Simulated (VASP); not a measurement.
Given:

```
GdN
1.0
    0.00000     2.48846     2.48846
    2.48846     0.00000     2.48846
    2.48846     2.48846     0.00000
Gd N
1 1
Cartesian
 -0.04784  -0.03586  -0.03195
  2.53630   2.52431   2.52040
```

Method: PBE GGA, VASP's PBE PAW potentials (set 64) (plane waves; VASP). Settings: 400 eV cut-off, 7×7×7 Γ-centred mesh, Gaussian smearing of 0.10 eV, potentials Gd N.

At this cut-off the stress carries a Pulay error, which pulls relaxed volumes low. The run has a spin-polarised start. Other spin orders were not tried in this run.

Task: Give the force on each atom (eV/Å).

Result: 
| atom | Fx | Fy | Fz |
|---|---|---|---|
| Gd1 | 0.130 | 0.083 | 0.070 |
| N2 | -0.130 | -0.083 | -0.070 |

Task: Give the stress tensor in GPa (positive for a compressed cell).

Result: 
```
-1.25  -0.11  -0.10
-0.11  -1.96  -0.08
-0.10  -0.08  -2.16
```
The pressure is its mean diagonal, -1.79 GPa.

The structure comes from a computed database's GdN entry; how it stands against other phases isn't given here. The cell was not relaxed at this level, atoms are displaced from their ideal sites.
